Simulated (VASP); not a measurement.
# MgBr$_{2}$ (space group P-3m1): computed properties

Computed with r2SCAN meta-GGA, VASP's PBE PAW potentials (set 64) (plane waves; VASP).

| Property | Value |
|---|---|
| space group | P-3m1 (164) |
| cell | a = b = 3.8455 Å, c = 6.4227 Å, α = β = 90.00°, γ = 120.00° |
| volume per atom | 27.42 Å³/atom |
| band gap (over mesh and band path) | 5.22 eV |
| smallest direct gap (over mesh and band path) | 5.22 eV |
| band-edge character | direct, Γ to Γ |
| density | 3.72 g/cm³ |

Space group P-3m1 (No. 164); a = b = 3.846 Å, c = 6.423 Å, α = β = 90.00°, γ = 120.00°

```
atom  site  symmetry       x       y       z
----  ----  --------  ------  ------  ------
Mg      1a      -3m.  0.0000  0.0000  0.0000
Br      2d       3m.  0.3333  0.6667  0.2325
```

The structure comes from a computed database's MgBr2 entry (P-3m1); how it stands against other phases isn't given here. It was relaxed first. Symmetry was kept, so distortions that lower it aren't found.
